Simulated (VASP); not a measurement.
# Ti2CF2 MXene monolayer in VASP, part 4 of 4

Aim: model Ti2CF2 MXene monolayer by a slab and find how far its highest filled level lies below the vacuum.

VASP 6.6.1; PBE with D3(BJ), no spin polarisation; plane waves and PAW (F, Ti, C).

So far. Step 5 (The slab in a field, field 0.1): Energy at zero smearing: -40.27427 eV.

### Step 7. Slab, other settings: ISMEAR = 1 and SIGMA = 0.02

This step: PBE with D3(BJ), no spin polarisation; plane waves and PAW (F, Ti, C) (VASP 6.6.1).

The run is repeated with some settings moved, to see what they change.

The input, INCAR:

```
SYSTEM = Ti2CF2
PREC = Normal
ENCUT = 520
EDIFF = 1E-06
NELM = 120
ISMEAR = 1
SIGMA = 0.02
LREAL = .FALSE.
ALGO = Fast
GGA = PE
IVDW = 12
NBANDS = 19
LASPH = .TRUE.
LORBIT = 11
LWAVE = .FALSE.
LCHARG = .FALSE.
KPAR = 2
IDIPOL = 3
LDIPOL = .TRUE.
DIPOL = 0.5 0.5 0.5
LVHAR = .TRUE.
LVACPOTAV = .TRUE.
```

The input, POSCAR:

```
Ti2CF2
1.0
    3.0327463367      0.0000000000      0.0000000000
   -1.5163731683      2.6264353708      0.0000000000
    0.0000000000      0.0000000000     22.2755009081
F Ti C
2 2 1
Direct
    0.3333333333      0.6666666667      0.3923813106
    0.6666666667      0.3333333333      0.6076186894
    0.6666666667      0.3333333333      0.4484502217
    0.3333333333      0.6666666667      0.5515497783
    0.0000000000      0.0000000000      0.5000000000
```

The input, KPOINTS:

```
Automatic mesh
0
Gamma
12 12 1
0 0 0
```

Potentials, in the order of the species: F, Ti and C (PBE family, release 64).

The run is started by

```console
$ mpirun -np 2 vasp_std
```

The log of the run:

```text
[... set-up lines as in an earlier step ...]
 entering main loop
       N       E                     dE             d eps       ncg     rms          rms(c)
DAV:   1     0.312882868187E+03    0.31288E+03   -0.10105E+04   722   0.110E+03
DAV:   2     0.145775174095E+02   -0.29831E+03   -0.28895E+03  1095   0.265E+02
DAV:   3    -0.471520286935E+02   -0.61730E+02   -0.61139E+02   827   0.155E+02
DAV:   4    -0.496472016937E+02   -0.24952E+01   -0.24925E+01   951   0.380E+01
DAV:   5    -0.496977842768E+02   -0.50583E-01   -0.50568E-01  1052   0.495E+00    0.326E+01
RMM:   6    -0.386818400368E+02    0.11016E+02   -0.49112E+01   804   0.445E+01    0.439E+00
RMM:   7    -0.391224114322E+02   -0.44057E+00   -0.72941E+00   868   0.201E+01    0.785E+00
RMM:   8    -0.394788353335E+02   -0.35642E+00   -0.25571E+00   958   0.770E+00    0.938E+00
RMM:   9    -0.403331923793E+02   -0.85436E+00   -0.58341E+00  1089   0.126E+01    0.736E+00
RMM:  10    -0.396401611720E+02    0.69303E+00   -0.78640E-01   865   0.578E+00    0.484E+00
RMM:  11    -0.392294093735E+02    0.41075E+00   -0.15744E+00   923   0.565E+00    0.215E+00
RMM:  12    -0.392254117384E+02    0.39976E-02   -0.76714E-02   947   0.193E+00    0.186E+00
RMM:  13    -0.392250617058E+02    0.35003E-03   -0.21918E-02  1053   0.912E-01    0.165E+00
RMM:  14    -0.391729667801E+02    0.52095E-01   -0.31797E-01  1245   0.320E+00    0.350E-01
RMM:  15    -0.391729451984E+02    0.21582E-04   -0.25290E-02  1101   0.850E-01    0.185E-01
RMM:  16    -0.391730640127E+02   -0.11881E-03   -0.16985E-03   998   0.256E-01    0.172E-01
RMM:  17    -0.391751787533E+02   -0.21147E-02   -0.71370E-03  1044   0.450E-01    0.302E-01
RMM:  18    -0.391743571422E+02    0.82161E-03   -0.11537E-03   938   0.182E-01    0.266E-01
RMM:  19    -0.391737500682E+02    0.60707E-03   -0.27192E-03   986   0.215E-01    0.176E-01
RMM:  20    -0.391737066477E+02    0.43421E-04   -0.48687E-04   896   0.156E-01    0.110E-01
RMM:  21    -0.391736017002E+02    0.10495E-03   -0.21456E-03  1132   0.233E-01    0.143E-02
RMM:  22    -0.391736284985E+02   -0.26798E-04   -0.72710E-05   985   0.540E-02    0.163E-02
RMM:  23    -0.391736628251E+02   -0.34327E-04   -0.52155E-05   895   0.432E-02    0.211E-02
RMM:  24    -0.391736624615E+02    0.36355E-06   -0.96065E-06   835   0.233E-02
 [... a notice as in an earlier step ...]

   1 F= -.40271724E+02 E0= -.40271574E+02  d E =-.447549E-03
```

Wall time 24 s (2 MPI ranks of Intel Xeon 6975P-C (Granite Rapids), shared host); peak memory 0.47 GiB; 41 s of CPU time.

OUTCAR, selected parts (step 7):

```text
   NELECT =      26.0000    total number of electrons

 E-fermi :  -2.1644

 k-point     1 :       0.0000    0.0000    0.0000
  band No.  band energies     occupation
    ...
     10      -5.9242      2.00000
     11      -4.7313      2.00000
     12      -4.7312      2.00000
     13      -2.2385      2.00000
     14      -2.2385      2.00000
     15      -2.0297     -0.00000
     16      -0.6617      0.00000
     17      -0.6607      0.00000
     18      -0.5980      0.00000
     19      -0.0256      0.00000

 Edisp (eV)   -1.09806

  Total      -0.04654    -0.04654    -0.10080    -0.00000     0.00000    -0.00000
  in kB      -0.42021    -0.42021    -0.91019    -0.00000     0.00000    -0.00000
  external pressure =       -0.58 kB  Pullay stress =        0.00 kB

 POSITION                                       TOTAL-FORCE (eV/Angst)
 -----------------------------------------------------------------------------------
     -0.00000      1.75096      8.74049        -0.000000     -0.000000     -0.001083
      1.51637      0.87548     13.53501         0.000000      0.000000      0.001083
      1.51637      0.87548      9.98945        -0.000000      0.000000     -0.014674
     -0.00000      1.75096     12.28605         0.000000     -0.000000      0.014674
      0.00000      0.00000     11.13775         0.000000      0.000000      0.000000
 -----------------------------------------------------------------------------------
    total drift:                                0.000000      0.000000      0.000000

  FREE ENERGIE OF THE ION-ELECTRON SYSTEM (eV)
  ---------------------------------------------------
  free  energy   TOTEN  =       -40.2717236548 eV

  energy  without entropy=      -40.2712761061  energy(sigma->0) =      -40.27157447

[... 10 parts as in an earlier step ...]

[... 9 further parts left out ...]
```

This step gave:

| Item | Value |
| --- | --- |
| electronic cycles | 24 |
| free energy (TOTEN) | -40.27 eV |
| Fermi energy | -2.164 eV |
| dipole moment | 0, 0, 0 e·Å |
| work functions of the upper and lower face | 4.971, 4.971 eV |

Settings moved on purpose: ISMEAR = 1 and SIGMA = 0.02.

Against the run that it repeats, NBANDS also differs.

Side by side:

```
                    quantity  this run  the run it repeats  difference
energy at zero smearing (eV)   -40.272             -40.273     0.00159
    free energy (TOTEN) (eV)   -40.272             -40.282      0.0102
           Fermi energy (eV)   -2.1644             -2.1674     0.00300
           electronic cycles        24                  23           1
```

The total energy moves by 0.3 meV an atom.

### Step 8. Summary of results

| Quantity | Value |
| --- | --- |
| work function of the slab | 4.97 eV |
| polarisability per area of the slab or monolayer | 0.400 Å |

In words: The work function is 4.97 eV at both faces. The atom that ends on top (F) moved outwards by 0.26 Å, counted from the mean of all atoms.

[Lines on the potential files, build, host, timing and source positions are cut from VASP's logs without a mark.]

[Logs are printed without paths, hosts, clocks, repeated set-up lines and the standing remarks that a program may print on its own settings, such as how far it seeks lower states.]

[Hosts, paths, dates, database ids (printed as entryN), source tags and the programs' standing remarks are cut or masked in the printed files.]

[In band tables of VASP the shares of atoms and orbitals are scaled to a sum of 1 inside the atoms' spheres.]

[Runs that stopped without an error message from VASP are left out.]
